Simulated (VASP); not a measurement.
All values below come from PBE GGA + U (Dudarev), VASP's PBE PAW potentials (set 64) (plane waves; VASP).

VASP ran on this input.

**POSCAR**
```
Fe2O3
1
    2.5304200000     1.4609390000     4.5634250000
   -2.5304200000     1.4609390000     4.5634250000
    0.0000000000    -2.9218770000     4.5634250000
Fe O
4 6
Direct
  0.8548200000   0.8548200000   0.8548200000
  0.1451800000   0.1451800000   0.1451800000
  0.6451800000   0.6451800000   0.6451800000
  0.3548200000   0.3548200000   0.3548200000
  0.4446000000   0.7500000000   0.0554000000
  0.5554000000   0.2500000000   0.9446000000
  0.0554000000   0.4446000000   0.7500000000
  0.9446000000   0.5554000000   0.2500000000
  0.7500000000   0.0554000000   0.4446000000
  0.2500000000   0.9446000000   0.5554000000
```

**INCAR**
```
# general
SYSTEM    =  Fe2O3
PREC      =  Accurate
ENCUT     =  200   # plane-wave cut-off (eV)
LREAL     =  F
LASPH     =  T

# electronic loop
EDIFF     =  1E-6   # SCF stop (eV)
NELM      =  100   # most electronic steps
ALGO      =  Normal
LMAXMIX   =  4

# smearing
ISMEAR    =  -1
SIGMA     =  0.1   # width (eV)

# functional
GGA       =  PE   # PBE

# spin
ISPIN     =  2

# DFT+U
LDAU      =  T
LDAUTYPE  =  2   # Dudarev
LDAUL     =  2 -1
LDAUU     =  5.3 0
LDAUJ     =  0 0

# ions
ISIF      =  2

# output
LWAVE     =  F
LCHARG    =  F
LORBIT    =  11   # lm-projected
```

File KPOINTS:
```
kpoints
0
gamma
  4 4 4
0 0 0
```

POTCAR, in this order: Fe O (PBE.64 set). Program: vasp_std. The INCAR's line for the spin-polarised start is left out here.

What VASP printed:

OSZICAR:
```
       N       E                     dE             d eps       ncg     rms          rms(c)
DAV:   1     0.362579120051E+03    0.36258E+03   -0.18691E+04  2496   0.722E+02
DAV:   2    -0.438457379263E+02   -0.40642E+03   -0.36574E+03  2688   0.253E+02
DAV:   3    -0.799912441935E+02   -0.36146E+02   -0.35829E+02  2832   0.880E+01
DAV:   4    -0.804259423613E+02   -0.43470E+00   -0.43433E+00  2856   0.103E+01
DAV:   5    -0.804324484192E+02   -0.65061E-02   -0.65042E-02  2904   0.106E+00    0.443E+01
DAV:   6    -0.641092678677E+02    0.16323E+02   -0.69243E+01  3096   0.901E+01    0.362E+01
DAV:   7    -0.657163026169E+02   -0.16070E+01   -0.64520E+00  3248   0.161E+01    0.207E+01
DAV:   8    -0.655753216895E+02    0.14098E+00   -0.28649E+00  3280   0.173E+01    0.122E+01
DAV:   9    -0.653691330731E+02    0.20619E+00   -0.14669E+00  2880   0.139E+01    0.294E+00
DAV:  10    -0.654114782024E+02   -0.42345E-01   -0.12204E-01  2984   0.274E+00    0.956E-01
DAV:  11    -0.654069144762E+02    0.45637E-02   -0.60474E-02  2792   0.216E+00    0.462E-01
DAV:  12    -0.654103856391E+02   -0.34712E-02   -0.39414E-03  2792   0.436E-01    0.194E-01
DAV:  13    -0.654106891117E+02   -0.30347E-03   -0.50020E-04  2928   0.111E-01    0.105E-01
DAV:  14    -0.654108768410E+02   -0.18773E-03   -0.24021E-04  2800   0.157E-01    0.519E-02
DAV:  15    -0.654109345641E+02   -0.57723E-04   -0.91536E-05  2920   0.633E-02    0.340E-02
DAV:  16    -0.654109265448E+02    0.80193E-05   -0.35408E-05  2816   0.530E-02    0.884E-03
DAV:  17    -0.654109261607E+02    0.38406E-06   -0.33009E-06  2248   0.946E-03
   1 F= -.65410926E+02 E0= -.65409086E+02  d E =-.367975E-02  mag=    19.9949
```

**OUTCAR**
```
------------------------ aborting loop because EDIFF is reached ----------------------------------------
  FORCE on cell =-STRESS in cart. coord.  units (eV):
  Direction    XX          YY          ZZ          XY          YZ          ZX
  --------------------------------------------------------------------------------------
  Total     -140.6160762   -140.6160759   -143.0576395      0.0000000     -0.0000104      0.0000000
  in kB    -2225.7623640  -2225.7623594  -2264.4090103      0.0000000     -0.0001654      0.0000000
  external PRESSURE =   -2238.6445779 kB  Pullay stress =       0.0000000 kB
  volume of cell :      101.22
      direct lattice vectors                 reciprocal lattice vectors
     2.530420000  1.460939000  4.563425000     0.197595656  0.114081905  0.073044543
    -2.530420000  1.460939000  4.563425000    -0.197595656  0.114081905  0.073044543
     0.000000000 -2.921877000  4.563425000     0.000000000 -0.228163811  0.073044568
 POSITION                                       TOTAL-FORCE (eV/Angst)
 -----------------------------------------------------------------------------------
      0.00000      0.00000     11.70272         0.000000      0.000000      0.066817
      0.00000      0.00000      1.98755         0.000000     -0.000000     -0.066817
      0.00000      0.00000      8.83269         0.000000     -0.000000     -0.066817
      0.00000      0.00000      4.85758         0.000000      0.000000      0.066817
     -0.77279      1.58337      5.70428        -0.106678     -0.184772     -0.000000
      0.77279     -1.58336      7.98599         0.106678      0.184772     -0.000000
     -0.98484     -1.46094      5.70428         0.213357     -0.000000     -0.000000
      0.98484      1.46094      7.98599        -0.213357     -0.000000      0.000000
      1.75763     -0.12243      5.70428        -0.106678      0.184772     -0.000000
     -1.75763      0.12243      7.98599         0.106678     -0.184772     -0.000000
 -----------------------------------------------------------------------------------
    total drift:                                0.000000      0.000000      0.000000
  FREE ENERGIE OF THE ION-ELECTRON SYSTEM (eV)
  ---------------------------------------------------
  free  energy   TOTEN  =       -65.4109261607 eV

  energy  without entropy=      -65.4072464065  energy(sigma->0) =      -65.40908628

 total charge

# of ion       s       p       d       tot
------------------------------------------
    1        0.389   0.562   5.853   6.804
    2        0.389   0.562   5.853   6.804
    3        0.389   0.562   5.853   6.804
    4        0.389   0.562   5.853   6.804
    5        1.883   3.602   0.000   5.485
    6        1.883   3.602   0.000   5.485
    7        1.883   3.602   0.000   5.485
    8        1.883   3.602   0.000   5.485
    9        1.883   3.602   0.000   5.485
   10        1.883   3.602   0.000   5.485
--------------------------------------------------
tot         12.852  23.860  23.412  60.125

 magnetization (x)

# of ion       s       p       d       tot
------------------------------------------
    1        0.032   0.052   4.301   4.385
    2        0.032   0.052   4.301   4.385
    3        0.032   0.052   4.301   4.385
    4        0.032   0.052   4.301   4.385
    5        0.019   0.337   0.000   0.356
    6        0.019   0.337   0.000   0.356
    7        0.019   0.337   0.000   0.356
    8        0.019   0.337   0.000   0.356
    9        0.019   0.337   0.000   0.356
   10        0.019   0.337   0.000   0.356
--------------------------------------------------
tot          0.244   2.230  17.204  19.678
```
(Selected blocks of OUTCAR.)

### OUTCAR
```
 val. band max:        4.0530760066   @ k =  -0.2500   0.2500   0.0000

 cond. band min:       5.1287717949   @ k =  -0.2500   0.2500   0.0000


 Fermi energy:         4.5378730317

 spin component 1

 k-point     1 :       0.0000    0.0000    0.0000
  band No.  band energies     occupation
      1     -16.4336      1.00000
      2     -15.2480      1.00000
      3     -15.2480      1.00000
      4     -15.0743      1.00000
      5     -15.0655      1.00000
      6     -15.0655      1.00000
      7      -5.2353      1.00000
      8      -5.2353      1.00000
      9      -5.0252      1.00000
     10      -5.0252      1.00000
     11      -4.7984      1.00000
     12      -4.3839      1.00000
     13      -4.3839      1.00000
     14      -4.3304      1.00000
     15      -4.2479      1.00000
     16      -4.2479      1.00000
     17      -3.9424      1.00000
     18      -3.8289      1.00000
     19      -3.8289      1.00000
     20      -3.6178      1.00000
     21      -3.6178      1.00000
     22      -3.5553      1.00000
     23      -3.5553      1.00000
     24      -3.4790      1.00000
     25      -2.8894      1.00000
     26      -2.8894      1.00000
     27      -1.5101      1.00000
     28      -1.4232      1.00000
     29      -0.9326      1.00000
     30      -0.9326      1.00000
     31      -0.3076      1.00000
     32       0.3552      1.00000
     33       0.6010      1.00000
     34       0.7445      1.00000
     35       0.7445      1.00000
     36       2.6754      1.00000
     37       2.6754      1.00000
     38       2.7957      1.00000
     39       2.7957      1.00000
     40       3.0015      1.00000
     41       3.6141      0.99990
     42       3.6141      0.99990
     43       3.9032      0.99825
     44       3.9032      0.99825
     45       7.6705      0.00000
     46      11.8604      0.00000
     47      14.5082      0.00000
     48      14.7441      0.00000

...
```

At this cut-off the stress carries a Pulay error, which pulls relaxed volumes low. The run has a spin-polarised start. Other spin orders were not tried in this run. It ends ferromagnetic, whereas real hematite is antiferromagnetic.

The structure comes from a computed database's Fe2O3 entry; how it stands against other phases isn't given here. The cell was not relaxed at this level. The run is one of a series of settings (ENCUT = 200 against the base run), some of them coarse on purpose.
